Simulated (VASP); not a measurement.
A convergence study with VASP on Au (fcc): one setting is varied, all else stays as given below, so the limit is that of these other settings. The cell's lengths are 1 % over those of the tabulated start, so it is off equilibrium.

```yaml
crystal:
  lattice:
    - [0.00000, 2.06040, 2.06040]
    - [2.06040, 0.00000, 2.06040]
    - [2.06040, 2.06040, 0.00000]
  atoms:
    - { symbol: Au, position: [0.00000, 0.00000, 0.00000] }
```

The numbers are results of PBE GGA, VASP's PBE PAW potentials (set 64) (plane waves; VASP), not measurements. The tightest run used: 1000 eV cut-off, 17×17×17 Γ-centred mesh, first-order Methfessel-Paxton smearing of 0.10 eV, potentials Au.

### Question
The settings run are ENCUT = 150; ENCUT = 200; ENCUT = 250; ENCUT = 300; ENCUT = 350; ENCUT = 400; ENCUT = 450; ENCUT = 500; ENCUT = 550; ENCUT = 600; ENCUT = 650; ENCUT = 700; ENCUT = 750; ENCUT = 800; ENCUT = 850; ENCUT = 1000. From which on does the stress (every component) stay within 0.5 GPa of the tightest run?

### Answer
From ENCUT = 400 on: it is off by 0.07 there and by no more than 0.5 in any finer run, while ENCUT = 350 is off by 0.70.
```csv
setting,E (eV/atom),pressure (GPa),plane waves,difference judged (GPa)
ENCUT = 150,-2.6156,-214.49,78,218.34
ENCUT = 200,-3.1280,-22.45,125,26.30
ENCUT = 250,-3.2227,3.48,169,0.36
ENCUT = 300,-3.2189,3.08,216,0.77
ENCUT = 350,-3.2133,3.15,274,0.70
ENCUT = 400,-3.2135,3.78,331,0.07
ENCUT = 450,-3.2136,3.86,388,0.01
ENCUT = 500,-3.2136,3.75,459,0.10
ENCUT = 550,-3.2135,3.75,532,0.09
ENCUT = 600,-3.2135,3.82,596,0.02
ENCUT = 650,-3.2135,3.85,673,0.00
ENCUT = 700,-3.2135,3.83,751,0.01
ENCUT = 750,-3.2135,3.82,869,0.03
ENCUT = 800,-3.2135,3.82,918,0.03
ENCUT = 850,-3.2134,3.85,998,0.00
ENCUT = 1000,-3.2134,3.85,1283,0.00
```

Left out are rungs that failed or repeat a setting and relaxations that didn't move; long series are thinned to 24 rows.

The compound is Au in the fcc structure. The cell was not relaxed at this level.
